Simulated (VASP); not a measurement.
Computed with revPBE GGA, VASP's PBE PAW potentials (set 64) (plane waves; VASP).

The input files of a VASP run:

POSCAR:
```
ZnF2
1
    4.8648269475     0.0000000000     0.0000000000
    0.0000000000     4.8648269475     0.0000000000
    0.0000000000     0.0000000000     3.2162684007
Zn F
2 4
Direct
  1.0000000000   0.0000000000   1.0000000000
  0.5000000000   0.5000000000   0.5000000000
  0.3045555292   0.3045555292   1.0000000000
  0.8045555292   0.1954444708   0.5000000000
  0.1954444708   0.8045555292   0.5000000000
  0.6954444708   0.6954444708   0.0000000000
```

### KPOINTS
```
Automatic mesh
0
Gamma
5 5 8
0 0 0
```

**INCAR**
```
ISIF  =  2
SYSTEM  =  ZnF2
LMAXMIX  =  4
GGA  =  RE   ! revPBE
LCHARG  =  .TRUE.
ENCUT  =  520
LASPH  =  .TRUE.
ISMEAR  =  -5   ! tetrahedra, Bloechl
NELM  =  100
LEFG  =  .TRUE.
LWAVE  =  .FALSE.
PREC  =  Accurate
EDIFF  =  1E-7   ! SCF stop (eV)
NEDOS  =  601   ! DOS grid
LREAL  =  .FALSE.   ! projection in real space or not
LORBIT  =  11
ALGO  =  Normal
```

POTCAR, in this order: Zn F (PBE.64 set). Program: vasp_std.

What VASP printed:

**OUTCAR**
```
 ion  position               nearest neighbor table
   1  0.000  0.000  0.000-   3 2.10   6 2.10   5 2.10   4 2.10   4 2.10   5 2.10
   2  0.500  0.500  0.500-   4 2.10   5 2.10   3 2.10   6 2.10   3 2.10   6 2.10
   3  0.305  0.305  0.000-   1 2.10   2 2.10   2 2.10
   4  0.805  0.195  0.500-   2 2.10   1 2.10   1 2.10
   5  0.195  0.805  0.500-   2 2.10   1 2.10   1 2.10
   6  0.695  0.695  0.000-   1 2.10   2 2.10   2 2.10
  LATTYP: Found a simple tetragonal cell.
 ALAT       =     4.8648269475
 C/A-ratio  =     0.6611269908
 Subroutine PRICEL returns:
 Original cell was already a primitive cell.
 Subroutine GETGRP returns: Found 16 space group operations
The static configuration has the point symmetry D_2h.
 The point group associated with its full space group is D_4h.
The dynamic configuration has the point symmetry D_2h.
 Subroutine INISYM returns: Found 16 space group operations
 Subroutine IBZKPT returns following result:
 Found     30 irreducible k-points:

 Following reciprocal coordinates:
            Coordinates               Weight
  0.000000  0.000000  0.000000      1.000000
  0.200000  0.000000  0.000000      4.000000
  0.400000  0.000000  0.000000      4.000000
...
```

**OSZICAR**
```
       N       E                     dE             d eps       ncg     rms          rms(c)
DAV:   1     0.614740413959E+03    0.61474E+03   -0.27805E+04  1868   0.224E+03
DAV:   2     0.466117763262E+02   -0.56813E+03   -0.54525E+03  2050   0.542E+02
DAV:   3    -0.230367175384E+02   -0.69648E+02   -0.69230E+02  2147   0.198E+02
DAV:   4    -0.246374213388E+02   -0.16007E+01   -0.15993E+01  2140   0.330E+01
DAV:   5    -0.246525632360E+02   -0.15142E-01   -0.15139E-01  2147   0.312E+00    0.134E+01
DAV:   6    -0.215035751191E+02    0.31490E+01   -0.95752E+00  2958   0.501E+01    0.769E+00
DAV:   7    -0.216546626514E+02   -0.15109E+00   -0.25663E+00  1874   0.112E+01    0.501E+00
DAV:   8    -0.217105967161E+02   -0.55934E-01   -0.90079E-01  2934   0.202E+01    0.223E+00
DAV:   9    -0.216232155480E+02    0.87381E-01   -0.30523E-01  3232   0.170E+01    0.258E-01
DAV:  10    -0.216302238458E+02   -0.70083E-02   -0.82437E-02  2754   0.344E+00    0.317E-01
DAV:  11    -0.216295749517E+02    0.64889E-03   -0.89080E-03  2677   0.180E+00    0.117E-01
DAV:  12    -0.216298543996E+02   -0.27945E-03   -0.24238E-03  1923   0.349E-01    0.456E-02
DAV:  13    -0.216298255390E+02    0.28861E-04   -0.10440E-04  2344   0.323E-01    0.125E-02
DAV:  14    -0.216298249926E+02    0.54647E-06   -0.45347E-05  2339   0.213E-01    0.992E-03
DAV:  15    -0.216298244696E+02    0.52298E-06   -0.22089E-05  2771   0.127E-01    0.377E-03
DAV:  16    -0.216298246841E+02   -0.21453E-06   -0.20300E-06  2551   0.334E-02    0.166E-03
DAV:  17    -0.216298247323E+02   -0.48141E-07   -0.44177E-07  2084   0.917E-03
   1 F= -.21629825E+02 E0= -.21629825E+02  d E =0.000000E+00
```

OUTCAR:
```
------------------------ aborting loop because EDIFF is reached ----------------------------------------
  FORCE on cell =-STRESS in cart. coord.  units (eV):
  Direction    XX          YY          ZZ          XY          YZ          ZX
  --------------------------------------------------------------------------------------
  Total        0.0315392      0.0315392     -0.1005937      0.0000000      0.0000000      0.0000000
  in kB        0.6638570      0.6638570     -2.1173588      0.0000000      0.0000000      0.0000000
  external PRESSURE =      -0.2632149 kB  Pullay stress =       0.0000000 kB
  volume of cell :       76.12
      direct lattice vectors                 reciprocal lattice vectors
     4.864826948  0.000000000  0.000000000     0.205557158  0.000000000  0.000000000
     0.000000000  4.864826948  0.000000000     0.000000000  0.205557158  0.000000000
     0.000000000  0.000000000  3.216268401     0.000000000  0.000000000  0.310919325
 POSITION                                       TOTAL-FORCE (eV/Angst)
 -----------------------------------------------------------------------------------
      0.00000      0.00000      0.00000         0.000000      0.000000      0.000000
      2.43241      2.43241      1.60813         0.000000      0.000000      0.000000
      1.48161      1.48161      0.00000         0.013511      0.013511     -0.000000
      3.91402      0.95080      1.60813         0.013511     -0.013511      0.000000
      0.95080      3.91402      1.60813        -0.013511      0.013511      0.000000
      3.38322      3.38322      0.00000        -0.013511     -0.013511      0.000000
 -----------------------------------------------------------------------------------
    total drift:                               -0.000000      0.000000      0.000000
  FREE ENERGIE OF THE ION-ELECTRON SYSTEM (eV)
  ---------------------------------------------------
  free  energy   TOTEN  =       -21.6298247323 eV

  energy  without entropy=      -21.6298247323  energy(sigma->0) =      -21.62982473

 total charge

# of ion       s       p       d       tot
------------------------------------------
    1        0.306   0.295   9.913  10.515
    2        0.306   0.295   9.913  10.515
    3        1.738   4.355   0.000   6.093
    4        1.738   4.355   0.000   6.093
    5        1.738   4.355   0.000   6.093
    6        1.738   4.355   0.000   6.093
--------------------------------------------------
tot          7.564  18.010  19.826  45.400

 Electric field gradients after diagonalization (V/A^2)
 (convention: |V_zz| > |V_xx| > |V_yy|)
----------------------------------------------------------------------
 ion       V_xx      V_yy      V_zz     asymmetry (V_yy - V_xx)/ V_zz
----------------------------------------------------------------------
   1     -15.135    -0.519    15.654       0.934
   2     -15.135    -0.519    15.654       0.934
   3      66.405    28.572   -94.977       0.398
   4      66.405    28.572   -94.977       0.398
   5      66.405    28.572   -94.977       0.398
   6      66.405    28.572   -94.977       0.398
```
(Selected blocks of OUTCAR.)

The compound is ZnF2 in the rutile structure. It was relaxed first, which changed the volume by +10 %.
